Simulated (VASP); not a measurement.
# AlPd2 (Pn-3m) in VASP: single point with r2SCAN

Aim: the single point of AlPd2 with r2SCAN.

All numbers are computed with VASP 6.6.1; they aren't measurements. Logs are shortened: lines on timing, memory, paths and dates and some standing lists are left out, and cuts for length are marked.

## Step 1: The cell of the first run

It takes space group Pn-3m (No. 224, cubic). Conventional cell: a = 5.195 Å, b = 5.195 Å, c = 5.195 Å, α = 90.00°, β = 90.00°, γ = 90.00°. Within 3.0 Å of Al (site symmetry -43m) lie 4 Pd at 2.25 Å. Pd (site symmetry -3m) has 2 Al at 2.25 Å within 3.0 Å.

## Step 2: Single point, r2SCAN

Input file POSCAR:

```
AlPd2
1.0
    5.1949372376      0.0000000000      0.0000000000
    0.0000000000      5.1949372376      0.0000000000
    0.0000000000      0.0000000000      5.1949372376
Al Pd
2 4
Direct
    0.0000000000      0.0000000000      0.0000000000
    0.5000000000      0.5000000000      0.5000000000
    0.2500000000      0.2500000000      0.2500000000
    0.2500000000      0.7500000000      0.7500000000
    0.7500000000      0.7500000000      0.2500000000
    0.7500000000      0.2500000000      0.7500000000
```

Input file INCAR.step1:

```
SYSTEM = AlPd2
ALGO = Normal
EDIFF = 1E-5
ENCUT = 590
GGA = PE
GGA_COMPAT = .False.
ISMEAR = -1
LASPH = .True.
LCHARG = .False.
LREAL = .False.
LWAVE = .True.
NBANDS = 48
NELM = 120
PREC = Accurate
SIGMA = 0.1
```

Input file INCAR.step2:

```
SYSTEM = AlPd2
ALGO = Normal
EDIFF = 1E-6
ENCUT = 590
GGA_COMPAT = .False.
ISIF = 2
ISMEAR = -1
ISTART = 1
LASPH = .True.
LCHARG = .False.
LMIXTAU = .True.
LREAL = .False.
LWAVE = .False.
METAGGA = R2SCAN
NBANDS = 48
NELM = 120
PREC = Accurate
SIGMA = 0.1
```

Input file KPOINTS:

```
k-points
0
Gamma
  4 4 4
  0 0 0
```

Potentials or basis: VASP PAW PBE potentials, release 64 (Al, Pd_sv_GW).

Launch:

```console
> cat potpaw_PBE.64/Al/POTCAR potpaw_PBE.64/Pd_sv_GW/POTCAR > POTCAR
> cp INCAR.step1 INCAR
> mpirun -np 1 vasp_std > vasp.out
> cp INCAR.step2 INCAR
> mpirun -np 1 vasp_std > vasp.out
```

OUTCAR:

```text
SYSTEM = AlPd2
   EDIFF = 1E-6
   ENCUT = 590
   ISIF = 2
   ISMEAR = -1
   ISTART = 1
   LASPH = .True.
   LREAL = .False.
   METAGGA = R2SCAN
   NELM = 120
   PREC = Accurate

 ion  position               nearest neighbor table
   1  0.000  0.000  0.000-   3 2.25   4 2.25   5 2.25   6 2.25
   2  0.500  0.500  0.500-   3 2.25   4 2.25   5 2.25   6 2.25
   3  0.250  0.250  0.250-   1 2.25   2 2.25
   4  0.250  0.750  0.750-   1 2.25   2 2.25
   5  0.750  0.750  0.250-   1 2.25   2 2.25
   6  0.750  0.250  0.750-   1 2.25   2 2.25

  LATTYP: Found a simple cubic cell.
 ALAT       =     5.1949372376

  Lattice vectors:

 A1 = (   5.1949372376,   0.0000000000,   0.0000000000)
 A2 = (   0.0000000000,   5.1949372376,   0.0000000000)
 A3 = (   0.0000000000,   0.0000000000,   5.1949372376)

Analysis of symmetry for initial positions (statically):
=====================================================================
 Subroutine PRICEL returns:
 Original cell was already a primitive cell.

 Routine SETGRP: Setting up the symmetry group for a
 simple cubic supercell.

 Subroutine GETGRP returns: Found 48 space group operations
 (whereof 24 operations were pure point group operations)
 out of a pool of 48 trial point group operations.

The static configuration has the point symmetry T_d .
 The point group associated with its full space group is O_h .

Analysis of symmetry for dynamics (positions and initial velocities):
=====================================================================
 Subroutine PRICEL returns:
 Original cell was already a primitive cell.

 Routine SETGRP: Setting up the symmetry group for a
 simple cubic supercell.

 Subroutine GETGRP returns: Found 48 space group operations
 (whereof 24 operations were pure point group operations)
 out of a pool of 48 trial point group operations.

The dynamic configuration has the point symmetry T_d .
 The point group associated with its full space group is O_h .

 Subroutine INISYM returns: Found 48 space group operations
 (whereof 24 operations are pure point group operations),
 and found     1 'primitive' translations

----------------------------------------------------------------------------------------

                                     Primitive cell

  volume of cell :     140.1977

  direct lattice vectors                    reciprocal lattice vectors
     5.194937238  0.000000000  0.000000000     0.192495107  0.000000000  0.000000000
     0.000000000  5.194937238  0.000000000     0.000000000  0.192495107  0.000000000
     0.000000000  0.000000000  5.194937238     0.000000000  0.000000000  0.192495107

  length of vectors
     5.194937238  5.194937238  5.194937238     0.192495107  0.192495107  0.192495107

  position of ions in fractional coordinates (direct lattice)
     0.000000000  0.000000000  0.000000000
     0.500000000  0.500000000  0.500000000
     0.250000000  0.250000000  0.250000000
     0.250000000  0.750000000  0.750000000
     0.750000000  0.750000000  0.250000000
     0.750000000  0.250000000  0.750000000

  ion indices of the primitive-cell ions
   primitive index   ion index
                 1           1
                 2           2
                 3           3
                 4           4
                 5           5
                 6           6

----------------------------------------------------------------------------------------

 KPOINTS: k-points

Automatic generation of k-mesh.
 Grid dimensions read from file:
 generate k-points for:    4    4    4

 Generating k-lattice:

  Cartesian coordinates                     Fractional coordinates (reciprocal lattice)
     0.048123777  0.000000000  0.000000000     0.250000000  0.000000000  0.000000000
     0.000000000  0.048123777  0.000000000     0.000000000  0.250000000  0.000000000
     0.000000000  0.000000000  0.048123777     0.000000000  0.000000000  0.250000000

  Length of vectors
     0.048123777  0.048123777  0.048123777

  Shift w.r.t. Gamma in fractional coordinates (k-lattice)
     0.000000000  0.000000000  0.000000000

 Subroutine IBZKPT returns following result:
 ===========================================

 Found     10 irreducible k-points:

 Following reciprocal coordinates:
            Coordinates               Weight
  0.000000  0.000000  0.000000      1.000000
  0.250000  0.000000  0.000000      6.000000
  0.500000  0.000000  0.000000      3.000000
  0.250000  0.250000  0.000000     12.000000
  0.500000  0.250000  0.000000     12.000000
  0.500000  0.500000  0.000000      3.000000
  0.250000  0.250000  0.250000      8.000000
  0.500000  0.250000  0.250000     12.000000
  0.500000  0.500000  0.250000      6.000000
  0.500000  0.500000  0.500000      1.000000
   k-points           NKPTS =     10   k-points in BZ     NKDIM =     10   number of bands    NBANDS=     48
   number of dos      NEDOS =    301   number of ions     NIONS =      6
   total plane-waves  NPLWV =  74088
   dimension x,y,z NGX =    42 NGY =   42 NGZ =   42
   dimension x,y,z NGXF=    84 NGYF=   84 NGZF=   84
   ions per type =               2   4
   NGX,Y,Z   is equivalent  to a cutoff of  13.44, 13.44, 13.44 a.u.
   NGXF,Y,Z  is equivalent  to a cutoff of  26.88, 26.88, 26.88 a.u.
 SYSTEM =  AlPd2
   PREC   = accura    normal or accurate (medium, high low for compatibility)
   ISTART =      1    job   : 0-new  1-cont  2-samecut
   ICHARG =      0    charge: 1-file 2-atom 10-const
   ISPIN  =      1    spin polarized calculation?
   LNONCOLLINEAR =      F non collinear calculations
   LSORBIT =      F    spin-orbit coupling
   LASPH  =      T    aspherical Exc in radial PAW
   ENCUT  =  590.0 eV  43.36 Ry    6.59 a.u.  10.29 10.29 10.29*2*pi/ulx,y,z
   NELM   =    120;   NELMIN=  2; NELMDL=  0     # of ELM steps
   EDIFF  = 0.1E-05   stopping-criterion for ELM
   LREAL  =      F    real-space projection
   EDIFFG = 0.1E-04   stopping-criterion for IOM
   NSW    =      0    number of steps for IOM
   IBRION =     -1    ionic relax: 0-MD 1-quasi-New 2-CG
   NFREE  =      0    steps in history (QN), initial steepest desc. (CG)
   ISIF   =      2    stress and relaxation
   ISYM   =      2    0-nonsym 1-usesym 2-fastsym
   POTIM  = 0.5000    time-step for ionic-motion
   TEBEG  =    0.0;   TEEND  =   0.0 temperature during run
   PSTRESS=    0.0 pullay stress
   NELECT =      78.0000    total number of electrons
   NUPDOWN=      -1.0000    fix difference up-down
   EMIN   =  10.00;   EMAX   =-10.00  energy-range for DOS
   EFERMI =   0.00;   METHOD = LEGACY
   ISMEAR =    -1;   SIGMA  =   0.10  broadening in eV -4-tet -1-fermi 0-gaus
   EFERMI_NEDOS =   21; number of points for ismear=-14 and -15
   IALGO  =     38    algorithm
   IMIX   =      4    mixing-type and parameters
     AMIX     =   0.40;   BMIX     =  1.00
     AMIX_MAG =   1.60;   BMIX_MAG =  1.00
  volume/ion in A,a.u.               =      23.37       157.68
  Fermi-wavevector in a.u.,A,eV,Ry     =   1.346458  2.544436 24.666661  1.812948
  Thomas-Fermi vector in A             =   2.474288
   LORBIT       =      0    0 simple, 1 ext, 2 COOP (PROOUT), +10 PAW based schemes
   METAGGA = R2SCAN    functional components
   LHFCALC =     F    Hartree Fock is set to
   AEXX    =    0.0000 exact exchange contribution
   IVDW    =     0    specifies the selected vdW correction
   LEPSILON=     F    determine dielectric tensor
   LRPA    =     F    only Hartree local field effects (RPA)
 non-spin polarized calculation
  energy-cutoff  :      590.00
  volume of cell :      140.20
 maximum number of plane-waves:      4632
 NGX is ok and might be reduce to    42
   NGX = 21   NGY = 21   NGZ = 21

 number of electron      77.9999992 magnetization

 Free energy of the ion-electron system (eV)
  ---------------------------------------------------
  ext. energy  EPLUGINS =         0.00000000
  ---------------------------------------------------
  free energy    TOTEN  =       -94.97390621 eV

  energy without entropy =      -94.87537974  energy(sigma->0) =      -94.92464298

 E-fermi :   3.5210     XC(G=0): -10.3334

 val. band max:        3.4637861337   @ k =   0.5000   0.2500   0.0000
 cond. band min:       3.6312286114   @ k =   0.2500   0.0000   0.0000
 fundamental gap:      0.1674424777
 Fermi energy:         3.5210350788

 k-point     1 :       0.0000    0.0000    0.0000
  band No.  band energies     occupation
      1     -82.7113      2.00000
      2     -82.7103      2.00000
      3     -82.7103      2.00000
      4     -82.7103      2.00000
      5     -48.1488      2.00000
      6     -48.1354      2.00000
[... 40 lines left out ...]
     47      11.4388      0.00000
     48      11.4388      0.00000

 k-point     2 :       0.2500    0.0000    0.0000
  band No.  band energies     occupation
      1     -82.7112      2.00000
      2     -82.7104      2.00000
      3     -82.7103      2.00000
      4     -82.7103      2.00000
      5     -48.1469      2.00000
      6     -48.1375      2.00000
[... 40 lines left out ...]
     47       9.9317      0.00000
     48      10.5594      0.00000

 k-point     3 :       0.5000    0.0000    0.0000
  band No.  band energies     occupation
      1     -82.7108      2.00000
      2     -82.7108      2.00000
      3     -82.7103      2.00000
      4     -82.7103      2.00000
      5     -48.1421      2.00000
      6     -48.1421      2.00000
[... 40 lines left out ...]
     47      10.9299      0.00000
     48      10.9300      0.00000

 k-point     4 :       0.2500    0.2500    0.0000
  band No.  band energies     occupation
      1     -82.7110      2.00000
      2     -82.7104      2.00000
      3     -82.7104      2.00000
      4     -82.7103      2.00000
      5     -48.1455      2.00000
      6     -48.1389      2.00000
[... 244 lines left out ...]
     47       9.8569      0.00000
     48       9.9930      0.00000

 k-point     9 :       0.5000    0.5000    0.2500
  band No.  band energies     occupation
      1     -82.7107      2.00000
      2     -82.7105      2.00000
      3     -82.7105      2.00000
      4     -82.7105      2.00000
      5     -48.1472      2.00000
      6     -48.1374      2.00000
[... 40 lines left out ...]
     47      10.0780      0.00000
     48      10.2921      0.00000

 k-point    10 :       0.5000    0.5000    0.5000
  band No.  band energies     occupation
      1     -82.7107      2.00000
      2     -82.7105      2.00000
      3     -82.7105      2.00000
      4     -82.7105      2.00000
      5     -48.1494      2.00000
      6     -48.1356      2.00000
[... 40 lines left out ...]
     47      10.6539      0.00000
     48      12.2800      0.00000

------------------------ aborting loop because EDIFF is reached ----------------------------------------

  FORCE on cell =-STRESS in cart. coord.  units (eV):
  Direction    XX          YY          ZZ          XY          YZ          ZX
  --------------------------------------------------------------------------------------
  -------------------------------------------------------------------------------------
  Total       -0.6071647     -0.6071647     -0.6071647      0.0000000      0.0000000     -0.0000000
  in kB       -6.9386689     -6.9386689     -6.9386689      0.0000000      0.0000000     -0.0000000
  external PRESSURE =      -6.9386689 kB  Pullay stress =       0.0000000 kB

 VOLUME and BASIS-vectors are now :
 -----------------------------------------------------------------------------
  energy-cutoff  :      590.00
  volume of cell :      140.20
      direct lattice vectors                 reciprocal lattice vectors
     5.194937238  0.000000000  0.000000000     0.192495107  0.000000000  0.000000000
     0.000000000  5.194937238  0.000000000     0.000000000  0.192495107  0.000000000
     0.000000000  0.000000000  5.194937238     0.000000000  0.000000000  0.192495107

 POSITION                                       TOTAL-FORCE (eV/Angst)
 -----------------------------------------------------------------------------------
      0.00000      0.00000      0.00000        -0.000000      0.000000     -0.000000
      2.59747      2.59747      2.59747        -0.000000      0.000000     -0.000000
      1.29873      1.29873      1.29873        -0.000000     -0.000000      0.000000
      1.29873      3.89620      3.89620        -0.000000     -0.000000      0.000000
      3.89620      3.89620      1.29873         0.000000      0.000000      0.000000
      3.89620      1.29873      3.89620        -0.000000     -0.000000     -0.000000
 -----------------------------------------------------------------------------------
    total drift:                                0.000000      0.000000     -0.000000

  FREE ENERGIE OF THE ION-ELECTRON SYSTEM (eV)
  ---------------------------------------------------
  free  energy   TOTEN  =       -94.9739062124 eV

  energy  without entropy=      -94.8753797423  energy(sigma->0) =      -94.92464298
```

Run time: 4.5 min. Hardware: 1 thread of Intel Xeon Platinum 8488C (Sapphire Rapids), shared host; peak memory 0.32 GiB.

What came out:

```
Free energy            : -94.9739 eV
Pressure               : -0.7 GPa
Band gap on the k mesh : zero (bands 39 and 40 overlap by 2.79 eV)
```

Caveat: the PAW data sets were made with another functional, which shifts forces and pressure a little.
